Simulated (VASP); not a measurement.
Input:

```yaml
crystal:
  lattice:
    - [2.85732, 0.00000, 0.00000]
    - [0.00000, 2.85732, 0.00000]
    - [0.00000, 0.00000, 2.85732]
  atoms:
    - { symbol: Cr, position: [0.00000, 0.00000, 0.00000], spin: 1.0 }
    - { symbol: Cr, position: [0.50000, 0.50000, 0.50000], spin: -1.0 }
```

Level of theory: PBE GGA, VASP's PBE PAW potentials (set 64) (plane waves; VASP). Numerical set-up: 400 eV cut-off, 14×14×14 Γ-centred mesh, tetrahedra with Blöchl corrections, potentials Cr_pv.

Question: Tabulate the total density of states (states/eV per cell) against energy (eV; zero at the valence-band maximum or, without a gap, the Fermi level), up to just above the Fermi level. The run's 16 bands don't hold all the empty states higher up.

Answer: 
```json
[
 {"E (eV)": "-9.95", "DOS (states/eV)": "0.00"},
 {"E (eV)": "-9.37", "DOS (states/eV)": "0.00"},
 {"E (eV)": "-8.80", "DOS (states/eV)": "0.00"},
 {"E (eV)": "-8.23", "DOS (states/eV)": "0.00"},
 {"E (eV)": "-7.75", "DOS (states/eV)": "0.00"},
 {"E (eV)": "-7.18", "DOS (states/eV)": "0.10"},
 {"E (eV)": "-6.61", "DOS (states/eV)": "0.15"},
 {"E (eV)": "-6.04", "DOS (states/eV)": "0.21"},
 {"E (eV)": "-5.46", "DOS (states/eV)": "0.29"},
 {"E (eV)": "-4.99", "DOS (states/eV)": "0.39"},
 {"E (eV)": "-4.41", "DOS (states/eV)": "0.78"},
 {"E (eV)": "-3.84", "DOS (states/eV)": "1.96"},
 {"E (eV)": "-3.27", "DOS (states/eV)": "3.15"},
 {"E (eV)": "-2.70", "DOS (states/eV)": "1.26"},
 {"E (eV)": "-2.12", "DOS (states/eV)": "3.94"},
 {"E (eV)": "-1.55", "DOS (states/eV)": "3.36"},
 {"E (eV)": "-1.07", "DOS (states/eV)": "3.96"},
 {"E (eV)": "-0.50", "DOS (states/eV)": "1.34"},
 {"E (eV)": "0.07", "DOS (states/eV)": "0.61"},
 {"E (eV)": "0.64", "DOS (states/eV)": "2.70"}
]
```
Within 2 eV below the Fermi level the largest weight inside VASP's projection spheres is Cr d.

The compound is Cr in the bcc, AFM order structure. It was relaxed first.
